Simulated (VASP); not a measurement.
Computed with PBE GGA, VASP's PBE PAW potentials (set 64) (plane waves; VASP).

VASP input:

INCAR:
```
# general
SYSTEM   =  CoSi2 slab of Si/CoSi2
PREC     =  Normal
ENCUT    =  350
LREAL    =  Auto
LASPH    =  .TRUE.
SYMPREC  =  1E-4

# electronic loop
EDIFF    =  1E-5
NELM     =  100
NELMIN   =  4
ALGO     =  Normal
LMAXMIX  =  4

# smearing
ISMEAR   =  1
SIGMA    =  0.1

# functional
GGA      =  PE

# spin
ISPIN    =  2
MAGMOM   =  0.0 0.0 0.0 0.0 0.0 0.0 1.7 1.7 1.7

# ions
IBRION   =  2
NSW      =  70
ISIF     =  2
EDIFFG   =  -0.03

# output
LWAVE    =  .TRUE.
LCHARG   =  .FALSE.
LORBIT   =  10

# other
LDIPOL   =  .TRUE.
IDIPOL   =  3
DIPOL    =  0.5 0.5 0.5
```

**POSCAR**
```
CoSi2 slab of Si/CoSi2
1
    3.8402970000     0.0000000000     0.0000000000
   -1.9201480000     3.3257950000     0.0000000000
    0.0000000000     0.0000000000    22.7364940000
Si Co
6 3
Direct
  0.3333330000   0.6666670000   0.3298660000
  0.6666670000   0.3333330000   0.4659730000
  0.0000000000   0.0000000000   0.3979200000
  0.0000000000   0.0000000000   0.6020800000
  0.3333330000   0.6666670000   0.5340270000
  0.6666670000   0.3333330000   0.6701340000
  0.6666670000   0.3333330000   0.3638930000
  0.0000000000   0.0000000000   0.5000000000
  0.3333330000   0.6666670000   0.6361070000
```

File KPOINTS:
```
Automatic mesh
0
Gamma
7 7 1
0 0 0
```

POTCAR, in this order: Si Co (PBE.64 set). Program: vasp_std.

What VASP printed:

File OUTCAR:
```
 ion  position               nearest neighbor table
   1  0.333  0.667  0.330-   7 2.35   7 2.35   7 2.35   3 2.70   3 2.70   3 2.70
   2  0.667  0.333  0.466-   7 2.32   8 2.35   8 2.35   8 2.35   3 2.70   3 2.70   3 2.70   5 2.70
                             5 2.70   5 2.70
   3  0.000  0.000  0.398-   8 2.32   7 2.35   7 2.35   7 2.35   2 2.70   2 2.70   2 2.70   1 2.70
                             1 2.70   1 2.70
   4  0.000  0.000  0.602-   8 2.32   9 2.35   9 2.35   9 2.35   5 2.70   5 2.70   5 2.70   6 2.70
                             6 2.70   6 2.70
   5  0.333  0.667  0.534-   9 2.32   8 2.35   8 2.35   8 2.35   4 2.70   4 2.70   4 2.70   2 2.70
                             2 2.70   2 2.70
   6  0.667  0.333  0.670-   9 2.35   9 2.35   9 2.35   4 2.70   4 2.70   4 2.70
   7  0.667  0.333  0.364-   2 2.32   3 2.35   1 2.35   1 2.35   3 2.35   3 2.35   1 2.35
   8  0.000  0.000  0.500-   3 2.32   4 2.32   2 2.35   5 2.35   5 2.35   2 2.35   2 2.35   5 2.35
  LATTYP: Found a hexagonal cell.
 ALAT       =     3.8402970000
 C/A-ratio  =     5.9205040652
 Subroutine PRICEL returns:
 Original cell was already a primitive cell.
 Subroutine GETGRP returns: Found 12 space group operations
The static configuration has the point symmetry D_3d.
The dynamic configuration has the point symmetry D_3d.
The overall configuration has the point symmetry D_3d.
 Subroutine INISYM returns: Found 12 space group operations
 Subroutine IBZKPT returns following result:
 Found      8 irreducible k-points:

 Following reciprocal coordinates:
            Coordinates               Weight
  0.000000  0.000000  0.000000      1.000000
  0.142857  0.000000  0.000000      6.000000
  0.285714 -0.000000  0.000000      6.000000
  0.428571 -0.000000  0.000000      6.000000
  0.142857  0.142857  0.000000      6.000000
  0.285714  0.142857  0.000000     12.000000
  0.428571  0.142857  0.000000      6.000000
  0.285714  0.285714  0.000000      6.000000
   k-points           NKPTS =      8   k-points in BZ     NKDIM =      8   number of bands    NBANDS=     33
   number of dos      NEDOS =    301   number of ions     NIONS =      9
   total plane-waves  NPLWV =  34992
   dimension x,y,z NGX =    18 NGY =   18 NGZ =  108
...
```

**OSZICAR**
```
...
   3 F= -.55431866E+02 E0= -.55430509E+02  d E =-.851949E-01  mag=     0.0006
       N       E                     dE             d eps       ncg     rms          rms(c)
DAV:   1    -0.554323970300E+02   -0.52217E-03   -0.29977E-01  1064   0.269E+00    0.148E-01
DAV:   2    -0.554352204222E+02   -0.28234E-02   -0.16833E-02  1628   0.229E+00    0.515E-01
DAV:   3    -0.554328039158E+02    0.24165E-02   -0.83552E-03  1626   0.196E+00    0.872E-02
DAV:   4    -0.554328360765E+02   -0.32161E-04   -0.81508E-04  1562   0.322E-01    0.707E-02
DAV:   5    -0.554328138991E+02    0.22177E-04   -0.32754E-04  1514   0.253E-01    0.556E-02
DAV:   6    -0.554328102879E+02    0.36112E-05   -0.96832E-05  1432   0.159E-01
   4 F= -.55432810E+02 E0= -.55430925E+02  d E =-.861396E-01  mag=     0.0006
       N       E                     dE             d eps       ncg     rms          rms(c)
DAV:   1    -0.554461575382E+02   -0.13344E-01   -0.20078E+00  1060   0.684E+00    0.264E-01
DAV:   2    -0.554507548643E+02   -0.45973E-02   -0.50169E-02  1534   0.226E+00    0.389E-01
DAV:   3    -0.554502601965E+02    0.49467E-03   -0.95973E-03  1644   0.203E+00    0.268E-01
DAV:   4    -0.554497421579E+02    0.51804E-03   -0.25442E-03  1724   0.114E+00    0.161E-01
DAV:   5    -0.554499123675E+02   -0.17021E-03   -0.21384E-03  1668   0.588E-01    0.161E-01
DAV:   6    -0.554496338905E+02    0.27848E-03   -0.17388E-03  1610   0.548E-01    0.363E-02
DAV:   7    -0.554496292101E+02    0.46804E-05   -0.97853E-05  1340   0.101E-01
   5 F= -.55449629E+02 E0= -.55448290E+02  d E =-.168189E-01  mag=     0.0005
       N       E                     dE             d eps       ncg     rms          rms(c)
DAV:   1    -0.554512447206E+02   -0.16108E-02   -0.98370E-01  1058   0.480E+00    0.190E-01
DAV:   2    -0.554537468269E+02   -0.25021E-02   -0.25862E-02  1568   0.174E+00    0.318E-01
DAV:   3    -0.554532246276E+02    0.52220E-03   -0.53058E-03  1628   0.152E+00    0.175E-01
DAV:   4    -0.554530277452E+02    0.19688E-03   -0.99580E-04  1648   0.699E-01    0.111E-01
DAV:   5    -0.554530800534E+02   -0.52308E-04   -0.79454E-04  1642   0.346E-01    0.895E-02
DAV:   6    -0.554529993786E+02    0.80675E-04   -0.66079E-04  1590   0.336E-01    0.299E-02
DAV:   7    -0.554529930001E+02    0.63785E-05   -0.47528E-05  1140   0.825E-02
   6 F= -.55452993E+02 E0= -.55451767E+02  d E =-.201827E-01  mag=     0.0004
       N       E                     dE             d eps       ncg     rms          rms(c)
DAV:   1    -0.554593849790E+02   -0.63856E-02   -0.11452E+00  1056   0.520E+00    0.274E-01
DAV:   2    -0.554713702017E+02   -0.11985E-01   -0.65514E-02  1661   0.487E+00    0.109E+00
DAV:   3    -0.554606612899E+02    0.10709E-01   -0.31445E-02  1629   0.384E+00    0.113E-01
DAV:   4    -0.554608324979E+02   -0.17121E-03   -0.25230E-03  1464   0.448E-01    0.114E-01
DAV:   5    -0.554607516932E+02    0.80805E-04   -0.86705E-04  1492   0.398E-01    0.682E-02
DAV:   6    -0.554607327658E+02    0.18927E-04   -0.21010E-04  1560   0.155E-01    0.350E-02
DAV:   7    -0.554607273502E+02    0.54156E-05   -0.50520E-05  1182   0.668E-02
   7 F= -.55460727E+02 E0= -.55459891E+02  d E =-.773435E-02  mag=     0.0003
       N       E                     dE             d eps       ncg     rms          rms(c)
DAV:   1    -0.554643383065E+02   -0.36055E-02   -0.29842E+00  1056   0.840E+00    0.449E-01
DAV:   2    -0.554958884191E+02   -0.31550E-01   -0.17657E-01  1661   0.798E+00    0.176E+00
DAV:   3    -0.554681462569E+02    0.27742E-01   -0.82760E-02  1645   0.623E+00    0.194E-01
DAV:   4    -0.554686305012E+02   -0.48424E-03   -0.78381E-03  1519   0.873E-01    0.211E-01
DAV:   5    -0.554682752919E+02    0.35521E-03   -0.23325E-03  1476   0.657E-01    0.103E-01
DAV:   6    -0.554682194309E+02    0.55861E-04   -0.41501E-04  1416   0.170E-01    0.550E-02
DAV:   7    -0.554682065995E+02    0.12831E-04   -0.13225E-04  1518   0.105E-01    0.188E-02
DAV:   8    -0.554682022640E+02    0.43356E-05   -0.17719E-05   658   0.797E-02
   8 F= -.55468202E+02 E0= -.55468051E+02  d E =-.152093E-01  mag=     0.0002
       N       E                     dE             d eps       ncg     rms          rms(c)
DAV:   1    -0.554408228631E+02    0.27384E-01   -0.11944E+01  1056   0.169E+01    0.918E-01
DAV:   2    -0.555698845093E+02   -0.12906E+00   -0.77844E-01  1650   0.163E+01    0.351E+00
DAV:   3    -0.554609739398E+02    0.10891E+00   -0.34078E-01  1620   0.122E+01    0.442E-01
DAV:   4    -0.554626127854E+02   -0.16388E-02   -0.37449E-02  1569   0.209E+00    0.465E-01
DAV:   5    -0.554608980549E+02    0.17147E-02   -0.90540E-03  1442   0.127E+00    0.224E-01
DAV:   6    -0.554606082778E+02    0.28978E-03   -0.15187E-03  1350   0.264E-01    0.107E-01
DAV:   7    -0.554605487058E+02    0.59572E-04   -0.57804E-04  1566   0.238E-01    0.315E-02
DAV:   8    -0.554605390868E+02    0.96190E-05   -0.76303E-05  1470   0.116E-01
   9 F= -.55460539E+02 E0= -.55460748E+02  d E =-.754609E-02  mag=     0.0002
       N       E                     dE             d eps       ncg     rms          rms(c)
DAV:   1    -0.554615669367E+02   -0.10182E-02   -0.65932E+00  1056   0.126E+01    0.584E-01
DAV:   2    -0.554998954030E+02   -0.38328E-01   -0.24613E-01  1653   0.870E+00    0.176E+00
DAV:   3    -0.554699840883E+02    0.29911E-01   -0.10064E-01  1653   0.720E+00    0.336E-01
DAV:   4    -0.554704404697E+02   -0.45638E-03   -0.14867E-02  1520   0.147E+00    0.303E-01
DAV:   5    -0.554697938066E+02    0.64666E-03   -0.59019E-03  1492   0.107E+00    0.203E-01
DAV:   6    -0.554696001748E+02    0.19363E-03   -0.12325E-03  1548   0.309E-01    0.806E-02
DAV:   7    -0.554695559263E+02    0.44248E-04   -0.33989E-04  1490   0.192E-01    0.219E-02
DAV:   8    -0.554695495769E+02    0.63494E-05   -0.43598E-05  1142   0.832E-02
  10 F= -.55469550E+02 E0= -.55469635E+02  d E =-.165566E-01  mag=     0.0001
       N       E                     dE             d eps       ncg     rms          rms(c)
DAV:   1    -0.554698336129E+02   -0.27769E-03   -0.10948E+00  1060   0.514E+00    0.247E-01
DAV:   2    -0.554767586268E+02   -0.69250E-02   -0.54653E-02  1638   0.332E+00    0.660E-01
DAV:   3    -0.554731031287E+02    0.36555E-02   -0.15292E-02  1609   0.265E+00    0.143E-01
DAV:   4    -0.554730196407E+02    0.83488E-04   -0.11872E-03  1570   0.490E-01    0.105E-01
DAV:   5    -0.554731763795E+02   -0.15674E-03   -0.14550E-03  1610   0.497E-01    0.126E-01
DAV:   6    -0.554730081357E+02    0.16824E-03   -0.10110E-03  1599   0.424E-01    0.230E-02
DAV:   7    -0.554730168797E+02   -0.87439E-05   -0.46564E-05  1135   0.544E-02
  11 F= -.55473017E+02 E0= -.55472469E+02  d E =-.346730E-02  mag=     0.0001
       N       E                     dE             d eps       ncg     rms          rms(c)
DAV:   1    -0.554731215938E+02   -0.11346E-03   -0.46851E-02  1060   0.106E+00    0.485E-02
DAV:   2    -0.554733622180E+02   -0.24062E-03   -0.20572E-03  1638   0.613E-01    0.119E-01
DAV:   3    -0.554732441040E+02    0.11811E-03   -0.53237E-04  1628   0.495E-01    0.301E-02
DAV:   4    -0.554732395884E+02    0.45156E-05   -0.30101E-05   968   0.948E-02
  12 F= -.55473240E+02 E0= -.55472843E+02  d E =-.369001E-02  mag=     0.0001
       N       E                     dE             d eps       ncg     rms          rms(c)
DAV:   1    -0.554735776499E+02   -0.33355E-03   -0.54141E-01  1060   0.355E+00    0.106E-01
DAV:   2    -0.554741246020E+02   -0.54695E-03   -0.77163E-03  1615   0.761E-01    0.129E-01
DAV:   3    -0.554739890881E+02    0.13551E-03   -0.13229E-03  1583   0.523E-01    0.913E-02
DAV:   4    -0.554739915239E+02   -0.24357E-05   -0.59671E-04  1575   0.492E-01    0.871E-02
DAV:   5    -0.554739401375E+02    0.51386E-04   -0.48475E-04  1659   0.472E-01    0.547E-02
DAV:   6    -0.554739260215E+02    0.14116E-04   -0.11944E-04  1572   0.195E-01    0.829E-03
DAV:   7    -0.554739266826E+02   -0.66107E-06   -0.10484E-05   614   0.355E-02
  13 F= -.55473927E+02 E0= -.55473006E+02  d E =-.687094E-03  mag=     0.0001
```

**OUTCAR**
```
------------------------ aborting loop because EDIFF is reached ----------------------------------------
  FORCE on cell =-STRESS in cart. coord.  units (eV):
  Direction    XX          YY          ZZ          XY          YZ          ZX
  --------------------------------------------------------------------------------------
  Total       -3.6832674     -3.6832679     -0.1906364     -0.0000006     -0.0000000      0.0000000
  in kB      -20.3217004    -20.3217033     -1.0517989     -0.0000031     -0.0000000      0.0000000
  external PRESSURE =     -13.8984008 kB  Pullay stress =       0.0000000 kB
  volume of cell :      290.39
      direct lattice vectors                 reciprocal lattice vectors
     3.840297000  0.000000000  0.000000000     0.260396527  0.150339955  0.000000000
    -1.920148000  3.325795000  0.000000000     0.000000000  0.300679988  0.000000000
     0.000000000  0.000000000 22.736494000     0.000000000  0.000000000  0.043982155
 POSITION                                       TOTAL-FORCE (eV/Angst)
 -----------------------------------------------------------------------------------
     -0.00000      2.21720      7.67943         0.000000      0.000000     -0.006088
      1.92015      1.10860     10.60503        -0.000000     -0.000000      0.021966
      0.00000      0.00000      9.05896        -0.000000      0.000000      0.008895
     -1.92015      3.32579     13.67753        -0.000000      0.000000     -0.008895
     -0.00000      2.21720     12.13146         0.000000      0.000000     -0.021966
      1.92015      1.10860     15.05706         0.000000     -0.000000      0.006088
      1.92015      1.10860      8.30455         0.000000     -0.000000     -0.011985
      0.00000      0.00000     11.36825        -0.000000      0.000000      0.000000
     -0.00000      2.21720     14.43194        -0.000000      0.000000      0.011985
 -----------------------------------------------------------------------------------
    total drift:                               -0.000000      0.000000      0.000000
  FREE ENERGIE OF THE ION-ELECTRON SYSTEM (eV)
  ---------------------------------------------------
  free  energy   TOTEN  =       -55.4739266826 eV

  energy  without entropy=      -55.4711650241  energy(sigma->0) =      -55.47300613

 total charge

# of ion       s       p       d       tot
------------------------------------------
    1        0.803   0.802   0.000   1.605
    2        0.721   0.853   0.000   1.573
    3        0.722   0.868   0.000   1.589
    4        0.722   0.868   0.000   1.589
    5        0.721   0.853   0.000   1.573
    6        0.803   0.802   0.000   1.605
    7        0.523   0.617   7.528   8.668
    8        0.531   0.706   7.554   8.790
    9        0.523   0.617   7.528   8.668
--------------------------------------------------
tot          6.067   6.984  22.611  35.662

 magnetization (x)

# of ion       s       p       d       tot
------------------------------------------
    1        0.000   0.000   0.000   0.000
    2        0.000   0.000   0.000   0.000
    3        0.000   0.000   0.000   0.000
    4        0.000   0.000   0.000   0.000
    5        0.000   0.000   0.000   0.000
    6        0.000   0.000   0.000   0.000
    7        0.000   0.000   0.000   0.000
    8        0.000   0.000   0.000   0.000
    9        0.000   0.000   0.000   0.000
--------------------------------------------------
tot          0.000   0.000   0.000   0.000

 reached required accuracy - stopping structural energy minimisation
```
(Selected blocks of OUTCAR.)

### CONTCAR
```
CoSi2 slab of Si/CoSi2
   1.00000000000000
     3.8402970000000001    0.0000000000000000    0.0000000000000000
    -1.9201480000000000    3.3257949999999998    0.0000000000000000
     0.0000000000000000    0.0000000000000000   22.7364940000000004
  Si              Co
     6     3
Direct
     0.3333330000000032    0.6666669999999968    0.3377579248260471
     0.6666669999999968    0.3333330000000032    0.4664321188616582
     0.0000000000000000    0.0000000000000000    0.3984327776703282
     0.0000000000000000    1.0000000000000000    0.6015672223296717
     0.3333330000000032    0.6666669999999968    0.5335678811383417
     0.6666669999999968    0.3333330000000032    0.6622420751739531
     0.6666669999999968    0.3333330000000032    0.3652520775927831
     0.0000000000000000    0.0000000000000000    0.5000000000000000
     0.3333330000000032    0.6666669999999968    0.6347479224072168
```

The cell is a thin slab with vacuum, built from CoSi2 (fluorite) and stretched in the plane to match silicon. Only the atoms were relaxed, with the cell held fixed, so the in-plane stress remains.
